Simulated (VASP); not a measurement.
# Rb3CuSe (Pm-3m) in VASP: notebook

Runs on Rb3CuSe. Level: PBEsol. Tasks: single point, relaxation of cell and atoms.

All numbers are computed with VASP 6.6.1; they aren't measurements. Logs are shortened: lines on timing, memory, paths and dates and some standing lists are left out, and cuts for length are marked.

## 1. The cell of the first run

Symmetry: Pm-3m, No. 221, cubic system. The conventional cell has a = 6.393 Å, b = 6.393 Å, c = 6.393 Å, α = 90.00°, β = 90.00°, γ = 90.00°. Rb (site symmetry 4/mmm) has 2 Se at 3.20 Å within 4.2 Å. Within 4.2 Å of Se (site symmetry m-3m) lie 6 Rb at 3.20 Å.

## 2. Single point, PBEsol

INCAR

```
  PREC = Accurate
  ENCUT = 520
  EDIFF = 1E-6
  ISMEAR = 0
  SIGMA = 0.1
  LREAL = False
  LASPH = True
  NELM = 80
  ALGO = Normal
  ISIF = 2
  LWAVE = False
  LCHARG = False
  GGA = PS
  NBANDS = 30
```

KPOINTS

```
regular mesh
0
Gamma
  4 4 4
```

POSCAR

```
Rb3CuSe
1.0
    6.3928382600      0.0000000000      0.0000000000
    0.0000000000      6.3928382600      0.0000000000
    0.0000000000      0.0000000000      6.3928382600
Rb Cu Se
3 1 1
Direct
    0.5000000000      0.5000000000      0.0000000000
    0.0000000000      0.5000000000      0.5000000000
    0.5000000000      0.0000000000      0.5000000000
    0.0000000000      0.0000000000      0.0000000000
    0.5000000000      0.5000000000      0.5000000000
```

Potentials or basis: VASP PAW PBE potentials, release 64 (Rb_sv, Cu, Se).

On the command line:

```bash
$ cat potpaw_PBE.64/Rb_sv/POTCAR potpaw_PBE.64/Cu/POTCAR potpaw_PBE.64/Se/POTCAR > POTCAR
$ mpirun -np 1 vasp_std > vasp.out
```

OUTCAR:

```text
PREC = Accurate
   ENCUT = 520
   EDIFF = 1E-6
   ISMEAR = 0
   LREAL = False
   LASPH = True
   NELM = 80
   ISIF = 2
   GGA = PS

 ion  position               nearest neighbor table
   1  0.500  0.500  0.000-   5 3.20   5 3.20   2 4.52   2 4.52   3 4.52   3 4.52   3 4.52   3 4.52
                             2 4.52   2 4.52
   2  0.000  0.500  0.500-   5 3.20   5 3.20   1 4.52   1 4.52   3 4.52   1 4.52   3 4.52   3 4.52
                             1 4.52   3 4.52
   3  0.500  0.000  0.500-   5 3.20   5 3.20   1 4.52   1 4.52   1 4.52   2 4.52   2 4.52   1 4.52
                             2 4.52   2 4.52
   4  0.000  0.000  0.000-
   5  0.500  0.500  0.500-   1 3.20   2 3.20   3 3.20   1 3.20   3 3.20   2 3.20

  LATTYP: Found a simple cubic cell.
 ALAT       =     6.3928382600

  Lattice vectors:

 A1 = (   6.3928382600,   0.0000000000,   0.0000000000)
 A2 = (   0.0000000000,   6.3928382600,   0.0000000000)
 A3 = (   0.0000000000,   0.0000000000,   6.3928382600)

Analysis of symmetry for initial positions (statically):
=====================================================================
 Subroutine PRICEL returns:
 Original cell was already a primitive cell.

 Routine SETGRP: Setting up the symmetry group for a
 simple cubic supercell.

 Subroutine GETGRP returns: Found 48 space group operations
 (whereof 48 operations were pure point group operations)
 out of a pool of 48 trial point group operations.

The static configuration has the point symmetry O_h .

Analysis of symmetry for dynamics (positions and initial velocities):
=====================================================================
 Subroutine PRICEL returns:
 Original cell was already a primitive cell.

 Routine SETGRP: Setting up the symmetry group for a
 simple cubic supercell.

 Subroutine GETGRP returns: Found 48 space group operations
 (whereof 48 operations were pure point group operations)
 out of a pool of 48 trial point group operations.

The dynamic configuration has the point symmetry O_h .

 Subroutine INISYM returns: Found 48 space group operations
 (whereof 48 operations are pure point group operations),
 and found     1 'primitive' translations

[... 76 lines left out ...]
   PREC   = accura    normal or accurate (medium, high low for compatibility)
   ISTART =      0    job   : 0-new  1-cont  2-samecut
   ICHARG =      2    charge: 1-file 2-atom 10-const
   ISPIN  =      1    spin polarized calculation?
   LNONCOLLINEAR =      F non collinear calculations
   LSORBIT =      F    spin-orbit coupling
   LASPH  =      T    aspherical Exc in radial PAW
   ENCUT  =  520.0 eV  38.22 Ry    6.18 a.u.  11.89 11.89 11.89*2*pi/ulx,y,z
   NELM   =     80;   NELMIN=  2; NELMDL= -5     # of ELM steps
   EDIFF  = 0.1E-05   stopping-criterion for ELM
   LREAL  =      F    real-space projection
[... 7 lines left out ...]
   TEBEG  =    0.0;   TEEND  =   0.0 temperature during run
   PSTRESS=    0.0 pullay stress
   NELECT =      44.0000    total number of electrons
   NUPDOWN=      -1.0000    fix difference up-down
   EMIN   =  10.00;   EMAX   =-10.00  energy-range for DOS
   EFERMI =   0.00;   METHOD = LEGACY
   ISMEAR =     0;   SIGMA  =   0.10  broadening in eV -4-tet -1-fermi 0-gaus
   EFERMI_NEDOS =   21; number of points for ismear=-14 and -15
   IALGO  =     38    algorithm
   IMIX   =      4    mixing-type and parameters
     AMIX     =   0.40;   BMIX     =  1.00
     AMIX_MAG =   1.60;   BMIX_MAG =  1.00
  volume/ion in A,a.u.               =      52.25       352.62
  Fermi-wavevector in a.u.,A,eV,Ry     =   0.904063  1.708431 11.120447  0.817330
  Thomas-Fermi vector in A             =   2.027464
   LORBIT       =      0    0 simple, 1 ext, 2 COOP (PROOUT), +10 PAW based schemes
   GGA     = PS    functional components
   LHFCALC =     F    Hartree Fock is set to
   AEXX    =    0.0000 exact exchange contribution
   IVDW    =     0    specifies the selected vdW correction
   LEPSILON=     F    determine dielectric tensor
   LRPA    =     F    only Hartree local field effects (RPA)
 non-spin polarized calculation
 Gauss-broadening in eV      SIGMA  =   0.10
  energy-cutoff  :      520.00
  volume of cell :      261.26
 maximum number of plane-waves:      7088
 NGX is ok and might be reduce to    48
   NGX = 23   NGY = 23   NGZ = 23

 number of electron      44.0000024 magnetization

 Free energy of the ion-electron system (eV)
  ---------------------------------------------------
  ext. energy  EPLUGINS =         0.00000000
  ---------------------------------------------------
  free energy    TOTEN  =       -12.25960722 eV

  energy without entropy =      -12.25960722  energy(sigma->0) =      -12.25960722

 E-fermi :  -0.3632     XC(G=0):  -6.4431

 val. band max:       -0.8020833828   @ k =   0.0000   0.0000   0.0000
 cond. band min:       0.5290842213   @ k =   0.5000   0.0000   0.0000
 fundamental gap:      1.3311676041
 Fermi energy:        -0.3631654331

 k-point     1 :       0.0000    0.0000    0.0000
  band No.  band energies     occupation
      1     -27.4402      2.00000
      2     -27.4195      2.00000
      3     -27.4195      2.00000
      4     -11.7064      2.00000
      5     -11.7064      2.00000
      6     -11.7064      2.00000
[... 319 lines left out ...]
     29       5.0303      0.00000
     30       5.0303      0.00000

------------------------ aborting loop because EDIFF is reached ----------------------------------------

  FORCE on cell =-STRESS in cart. coord.  units (eV):
  Direction    XX          YY          ZZ          XY          YZ          ZX
  --------------------------------------------------------------------------------------
  -------------------------------------------------------------------------------------
  Total        0.5561669      0.5561669      0.5561669      0.0000000     -0.0000000      0.0000000
  in kB        3.4106300      3.4106300      3.4106300      0.0000000     -0.0000000      0.0000000
  external PRESSURE =       3.4106300 kB  Pullay stress =       0.0000000 kB

 VOLUME and BASIS-vectors are now :
 -----------------------------------------------------------------------------
  energy-cutoff  :      520.00
  volume of cell :      261.26
      direct lattice vectors                 reciprocal lattice vectors
     6.392838260  0.000000000  0.000000000     0.156425043  0.000000000  0.000000000
     0.000000000  6.392838260  0.000000000     0.000000000  0.156425043  0.000000000
     0.000000000  0.000000000  6.392838260     0.000000000  0.000000000  0.156425043

 POSITION                                       TOTAL-FORCE (eV/Angst)
 -----------------------------------------------------------------------------------
      3.19642      3.19642      0.00000         0.000000      0.000000      0.000000
      0.00000      3.19642      3.19642         0.000000      0.000000      0.000000
      3.19642      0.00000      3.19642         0.000000      0.000000      0.000000
      0.00000      0.00000      0.00000         0.000000      0.000000      0.000000
      3.19642      3.19642      3.19642         0.000000      0.000000      0.000000
 -----------------------------------------------------------------------------------
    total drift:                                0.000000      0.000000     -0.000000

  FREE ENERGIE OF THE ION-ELECTRON SYSTEM (eV)
  ---------------------------------------------------
  free  energy   TOTEN  =       -12.2596072237 eV

  energy  without entropy=      -12.2596072237  energy(sigma->0) =      -12.25960722
```

OSZICAR:

```text
N       E                     dE             d eps       ncg     rms          rms(c)
DAV:   1     0.371767711308E+03    0.37177E+03   -0.17098E+04   600   0.124E+03
DAV:   2     0.355396055191E+02   -0.33623E+03   -0.31872E+03   692   0.283E+02
DAV:   3    -0.117392872014E+02   -0.47279E+02   -0.46763E+02   936   0.110E+02
DAV:   4    -0.140731437537E+02   -0.23339E+01   -0.23267E+01   808   0.277E+01
DAV:   5    -0.142875403658E+02   -0.21440E+00   -0.21426E+00  1080   0.598E+00    0.643E+00
DAV:   6    -0.126223607987E+02    0.16652E+01   -0.33836E+00   756   0.102E+01    0.465E+00
DAV:   7    -0.123339309624E+02    0.28843E+00   -0.24744E+00   818   0.982E+00    0.338E+00
DAV:   8    -0.122678841828E+02    0.66047E-01   -0.89361E-01   848   0.659E+00    0.162E+00
DAV:   9    -0.122609802569E+02    0.69039E-02   -0.14307E-01   816   0.281E+00    0.292E-01
DAV:  10    -0.122564409646E+02    0.45393E-02   -0.44902E-02   782   0.117E+00    0.327E-01
DAV:  11    -0.122579069268E+02   -0.14660E-02   -0.48806E-03   816   0.383E-01    0.112E-01
DAV:  12    -0.122595773350E+02   -0.16704E-02   -0.31585E-03   624   0.260E-01    0.518E-02
DAV:  13    -0.122596472038E+02   -0.69869E-04   -0.16663E-03   880   0.189E-01    0.343E-02
DAV:  14    -0.122596014718E+02    0.45732E-04   -0.30692E-04   794   0.969E-02    0.163E-02
DAV:  15    -0.122596082805E+02   -0.68087E-05   -0.41379E-05   812   0.317E-02    0.716E-03
DAV:  16    -0.122596070579E+02    0.12226E-05   -0.12718E-05   822   0.164E-02    0.145E-03
DAV:  17    -0.122596072237E+02   -0.16589E-06   -0.10798E-06   666   0.376E-03
   1 F= -.12259607E+02 E0= -.12259607E+02  d E =-.163605E-10
```

Wall time 86 s (1 thread of AMD EPYC 9R14 (Zen 4), shared host); peak memory 0.32 GiB.

Results:

```yaml
Free_energy: -12.2596 eV
Pressure: 0.3 GPa
Band_gap_on_the_k_mesh: 1.33 eV (least direct gap 1.38 eV)
```

Levels at points of the mesh, in eV from the valence-band top:
```tsv
k point	band 18	band 19	band 20	band 21	band 22	band 23	band 24	band 25	band 26	band 27
(0.00, 0.00, 0.00)	-0.18	-0.18	0.00	0.00	0.00	3.32	3.32	3.51	3.66	3.66
(0.50, 0.00, 0.00)	-0.19	-0.18	-0.16	-0.05	-0.05	1.33	3.10	3.10	4.13	4.30
(0.50, 0.50, 0.00)	-0.18	-0.18	-0.17	-0.17	-0.16	2.14	2.14	3.17	3.70	4.64
(0.50, 0.50, 0.50)	-0.17	-0.17	-0.17	-0.17	-0.17	2.51	2.51	2.51	4.12	4.12
```

Caveat: the PAW data sets were made with another functional, which shifts forces and pressure a little.

## 3. Relaxation of cell and atoms, PBEsol

This run uses another cell than the first one, of 34.23 Å³/atom.

INCAR

```
ALGO = Normal ; EDIFF = 1E-7
EDIFFG = -0.05 ; ENCUT = 600
GGA = PS ; IBRION = 2
ISIF = 3 ; ISMEAR = 0
LASPH = T ; LCHARG = F
LREAL = F ; LWAVE = F
NELM = 100 ; NSW = 100
PREC = Accurate ; SIGMA = 0.1
```

KPOINTS

```
k-points
0
Gamma
  4 4 4
```

POSCAR, as its differences from that of step 2:

```diff
@@ -2,5 +2,5 @@
 1.0
-    6.3928382600      0.0000000000      0.0000000000
-    0.0000000000      6.3928382600      0.0000000000
-    0.0000000000      0.0000000000      6.3928382600
+    5.5520600000      0.0000000000      0.0000000000
+    0.0000000000      5.5520600000      0.0000000000
+    0.0000000000      0.0000000000      5.5520600000
 Rb Cu Se
```

Potentials or basis: VASP PAW PBE potentials, release 64 (Rb_sv, Cu, Se).

On the command line:

```bash
$ cat potpaw_PBE.64/Rb_sv/POTCAR potpaw_PBE.64/Cu/POTCAR potpaw_PBE.64/Se/POTCAR > POTCAR
$ mpirun -np 1 vasp_std > vasp.out
```

Run time: 5.4 min. Hardware: 1 thread of AMD EPYC 9R14 (Zen 4), shared host; peak memory 0.33 GiB.

The run converged. Its results:

```
Free energy                           : -12.2574 eV
Relaxed volume                        : 53.99 Å³/atom
Relaxed cell                          : a = 6.463 Å, b = 6.463 Å, c = 6.463 Å, α = 90.00°, β = 90.00°, γ = 90.00°
Space group after relaxing (to 0.1 Å) : Pm-3m (No. 221)
Energy gained by relaxing             : 499.2 meV/atom
Ionic steps                           : 5
Pressure after relaxing               : 0.0 GPa
Band gap on the k mesh                : 1.37 eV (least direct gap 1.40 eV)
```

The path:
```tsv
step	energy change (eV)	largest force (eV/Å)	pressure (GPa)	volume (Å³)
1	0.0000	0.0000	12.18	171.14
2	-2.4100	0.0000	1.21	244.02
3	-2.4806	0.0000	0.46	257.80
4	-2.4621	0.0000	-0.56	286.90
5	-2.4958	0.0000	-0.05	269.93
```

Final structure:
```
Rb Cu Se
1.0
     6.46277    0.00000    0.00000
     0.00000    6.46277    0.00000
     0.00000    0.00000    6.46277
Rb Cu Se
3 1 1
Direct
  0.50000 0.50000 0.00000
  0.00000 0.50000 0.50000
  0.50000 0.00000 0.50000
  0.00000 0.00000 0.00000
  0.50000 0.50000 0.50000
```

Levels at points of the mesh, in eV from the valence-band top:
```
           k point  band 20  band 21  band 22  band 23  band 24  band 25
(0.00, 0.00, 0.00)     0.00     0.00     0.00     3.33     3.33     3.42
(0.50, 0.00, 0.00)    -0.10    -0.03    -0.03     1.37     3.13     3.13
(0.50, 0.50, 0.00)    -0.11    -0.11    -0.10     2.17     2.17     3.21
(0.50, 0.50, 0.50)    -0.11    -0.10    -0.10     2.53     2.53     2.53
```

Caveat: the volume moved by over 15 % at a fixed basis, so the end points are rough; the PAW data sets were made with another functional, which shifts forces and pressure a little. A k mesh can miss the band edges.
